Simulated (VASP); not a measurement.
Method: LDA (Ceperley-Alder, Perdew-Zunger), VASP's LDA PAW potentials (set 64) (plane waves; VASP).

A VASP calculation is set up with these files.

File POSCAR:
```
BaZrS3
1
    7.1730160000     0.0000000000     0.0000000000
    0.0000000000    10.0960460000     0.0000000000
    0.0000000000     0.0000000000     7.1017030000
Ba Zr S
4 4 12
Direct
  0.0430300000   0.2500000000   0.0087500000
  0.9569700000   0.7500000000   0.9912500000
  0.4569700000   0.7500000000   0.5087500000
  0.5430300000   0.2500000000   0.4912500000
  0.0000000000   0.0000000000   0.5000000000
  0.5000000000   0.0000000000   0.0000000000
  0.5000000000   0.5000000000   0.0000000000
  0.0000000000   0.5000000000   0.5000000000
  0.9941600000   0.2500000000   0.5609000000
  0.0058400000   0.7500000000   0.4391000000
  0.5058400000   0.7500000000   0.0609000000
  0.4941600000   0.2500000000   0.9391000000
  0.2132600000   0.9681800000   0.7866200000
  0.7867400000   0.0318200000   0.2133800000
  0.2867400000   0.0318200000   0.2866200000
  0.7132600000   0.9681800000   0.7133800000
  0.7132600000   0.5318200000   0.7133800000
  0.2867400000   0.4681800000   0.2866200000
  0.7867400000   0.4681800000   0.2133800000
  0.2132600000   0.5318200000   0.7866200000
```

**KPOINTS**
```
Automatic mesh
0
Gamma
3 2 3
0.5 0.5 0.5
```

**INCAR**
```
# general
SYSTEM  = BaZrS3
PREC    = Accurate
ENCUT   = 300
LREAL   = Auto
LASPH   = .TRUE.

# electronic loop
EDIFF   = 1E-6
NELM    = 100
ALGO    = Normal
LMAXMIX = 4

# smearing
ISMEAR  = -1
SIGMA   = 0.05

# ions
ISIF    = 2

# output
LWAVE   = .FALSE.
LCHARG  = .FALSE.
```

POTCAR, in this order: Ba_sv Zr_sv S (LDA.64 set). Program: vasp_std.

At this cut-off the stress carries a Pulay error, which pulls relaxed volumes low.

Question: Predict the energy per atom (σ→0), pressure.

Answer: 
* **energy per atom (σ→0)**: -6.987 eV/atom
* **pressure**: -5.60 GPa

**OSZICAR**
```
...
DAV:   8    -0.139749625830E+03    0.62233E-01   -0.46182E-01  1016   0.198E+00    0.215E+00
DAV:   9    -0.139736972837E+03    0.12653E-01   -0.87484E-02   936   0.850E-01    0.470E-01
DAV:  10    -0.139735447588E+03    0.15252E-02   -0.10493E-02   952   0.336E-01    0.250E-01
DAV:  11    -0.139735605474E+03   -0.15789E-03   -0.17290E-03  1120   0.130E-01    0.898E-02
DAV:  12    -0.139735564119E+03    0.41354E-04   -0.32441E-04   912   0.573E-02    0.250E-02
DAV:  13    -0.139735564538E+03   -0.41881E-06   -0.45156E-05   928   0.190E-02    0.135E-02
DAV:  14    -0.139735565329E+03   -0.79040E-06   -0.50665E-06   832   0.738E-03
   1 F= -.13973557E+03 E0= -.13973556E+03  d E =-.962300E-06
```

The structure comes from a computed database's BaZrS3 entry; how it stands against other phases isn't given here. The cell was not relaxed at this level. The run is one of a series of settings (GGA removed, POTCAR Ba_sv Zr_sv S (LDA.64 set) against the base run), some of them coarse on purpose.
